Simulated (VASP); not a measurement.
Computed with PBEsol GGA, VASP's PBE PAW potentials (set 64) (plane waves; VASP 6.6.1).

A VASP calculation is set up with these files.

### KPOINTS_OPT
```
k-points along high-symmetry lines
15
Line-mode
Reciprocal
  0.000000   0.000000   0.000000 ! GAMMA
  0.500000   0.500000   0.000000 ! S

  0.000000   0.000000   0.000000 ! GAMMA
  0.000000   0.000000   0.500000 ! Z

  0.000000   0.000000   0.000000 ! GAMMA
  0.500000   0.000000   0.000000 ! X

  0.000000   0.000000   0.000000 ! GAMMA
  0.000000   0.500000   0.000000 ! Y

  0.000000   0.000000   0.000000 ! GAMMA
  0.500000   0.000000   0.500000 ! U

  0.000000   0.000000   0.000000 ! GAMMA
  0.000000   0.500000   0.500000 ! T

  0.500000   0.500000   0.000000 ! S
  0.500000   0.500000   0.500000 ! R

  0.000000   0.000000   0.500000 ! Z
  0.500000   0.500000   0.500000 ! R
```

### INCAR
```
# general
SYSTEM  = BaTiO3
PREC    = Accurate
ENCUT   = 520
LREAL   = F
LASPH   = T

# electronic loop
EDIFF   = 1E-6
NELM    = 100
ALGO    = Normal
LMAXMIX = 4

# smearing
ISMEAR  = 0
SIGMA   = 0.05

# functional
GGA     = PS

# ions
ISIF    = 2

# output
LWAVE   = T
LCHARG  = F
LORBIT  = 11
```

### KPOINTS
```
K-points
0
Gamma
6 6 6
```

File POSCAR:
```
BaTiO3
1
    4.0477405176     0.0000000000     0.0000000000
    0.0000000000     4.0480239097     0.0000000000
    0.0000000000     0.0000000000     3.9699886278
Ba Ti O
1 1 3
Direct
  0.0000000000   0.0000000000   0.0016035545
  0.5000000000   0.5000000000   0.5136963124
  0.5000000000   0.5000000000   0.9819504144
  0.0000000000   0.5000000000   0.4896307283
  0.5000000000   0.0000000000   0.4894949905
```

POTCAR, in this order: Ba_sv Ti_sv O (PBE.64 set). Program: vasp_std.

Output

**OSZICAR**
```
       N       E                     dE             d eps       ncg     rms          rms(c)
DAV:   1     0.448921103218E+03    0.44892E+03   -0.21468E+04  3072   0.180E+03
DAV:   2    -0.242176470738E-02   -0.44892E+03   -0.44133E+03  3704   0.484E+02
DAV:   3    -0.500176458386E+02   -0.50015E+02   -0.49114E+02  4512   0.148E+02
DAV:   4    -0.521570263460E+02   -0.21394E+01   -0.21382E+01  4464   0.288E+01
DAV:   5    -0.522247689658E+02   -0.67743E-01   -0.67739E-01  4304   0.389E+00    0.231E+01
DAV:   6    -0.421941243190E+02    0.10031E+02   -0.70302E+01  4776   0.758E+01    0.102E+01
DAV:   7    -0.421379273262E+02    0.56197E-01   -0.11699E+01  3912   0.247E+01    0.653E+00
DAV:   8    -0.419611533015E+02    0.17677E+00   -0.14294E+00  4104   0.116E+01    0.240E+00
DAV:   9    -0.419673861075E+02   -0.62328E-02   -0.19929E-01  3704   0.322E+00    0.106E+00
DAV:  10    -0.419592631434E+02    0.81230E-02   -0.84111E-02  4160   0.261E+00    0.499E-01
DAV:  11    -0.419567006597E+02    0.25625E-02   -0.24164E-02  4464   0.113E+00    0.132E-01
DAV:  12    -0.419564307310E+02    0.26993E-03   -0.19910E-03  3680   0.415E-01    0.385E-02
DAV:  13    -0.419565236738E+02   -0.92943E-04   -0.92124E-04  4208   0.272E-01    0.824E-02
DAV:  14    -0.419564236055E+02    0.10007E-03   -0.44188E-04  4136   0.161E-01    0.103E-02
DAV:  15    -0.419564239975E+02   -0.39198E-06   -0.19411E-05  3928   0.291E-02    0.498E-03
DAV:  16    -0.419564254874E+02   -0.14899E-05   -0.69719E-06  3464   0.224E-02    0.103E-02
DAV:  17    -0.419564239075E+02    0.15799E-05   -0.68795E-06  3416   0.212E-02    0.632E-04
DAV:  18    -0.419564239366E+02   -0.29108E-07   -0.26681E-07  1632   0.338E-03
   1 F= -.41956424E+02 E0= -.41956424E+02  d E =-.359258E-18
       N       E                     dE             ncg
       N       E                     dE             ncg
```

OUTCAR:
```
------------------------ aborting loop because EDIFF is reached ----------------------------------------
  FORCE on cell =-STRESS in cart. coord.  units (eV):
  Direction    XX          YY          ZZ          XY          YZ          ZX
  --------------------------------------------------------------------------------------
  Total       -2.2386156     -2.2448086      0.1193949      0.0000000      0.0000000      0.0000000
  in kB      -55.1372519    -55.2897861      2.9407042      0.0000000      0.0000000      0.0000000
  external PRESSURE =     -35.8287779 kB  Pullay stress =       0.0000000 kB
  volume of cell :       65.05
      direct lattice vectors                 reciprocal lattice vectors
     4.047740518  0.000000000  0.000000000     0.247051409  0.000000000  0.000000000
     0.000000000  4.048023910  0.000000000     0.000000000  0.247034114  0.000000000
     0.000000000  0.000000000  3.969988628     0.000000000  0.000000000  0.251889890
 POSITION                                       TOTAL-FORCE (eV/Angst)
 -----------------------------------------------------------------------------------
      0.00000      0.00000      0.00637         0.000000      0.000000     -0.006217
      2.02387      2.02401      2.03937         0.000000      0.000000     -0.003911
      2.02387      2.02401      3.89833         0.000000      0.000000      0.000248
      0.00000      2.02401      1.94383         0.000000      0.000000      0.003465
      2.02387      0.00000      1.94329         0.000000      0.000000      0.006415
 -----------------------------------------------------------------------------------
    total drift:                                0.000000      0.000000     -0.000382
  FREE ENERGIE OF THE ION-ELECTRON SYSTEM (eV)
  ---------------------------------------------------
  free  energy   TOTEN  =       -41.9564239366 eV

  energy  without entropy=      -41.9564239366  energy(sigma->0) =      -41.95642394

 total charge

# of ion       s       p       d       tot
------------------------------------------
    1        2.002   5.631   0.328   7.961
    2        2.213   6.269   1.726  10.208
    3        1.563   3.450   0.000   5.014
    4        1.557   3.437   0.000   4.994
    5        1.557   3.437   0.000   4.994
--------------------------------------------------
tot          8.892  22.224   2.054  33.170
```
(Selected blocks of OUTCAR.)

The compound is BaTiO3 in the tetragonal perovskite structure. This cell stands for a film held at an in-plane strain of +2 % and +2 %: it is a strained bulk cell without surfaces or vacuum. Symmetry keeps its polar displacements along z, out of the plane. Under such tension BaTiO3 tends to polarize in the plane instead, a state that was not tried here, so this need not be the film's ground state.
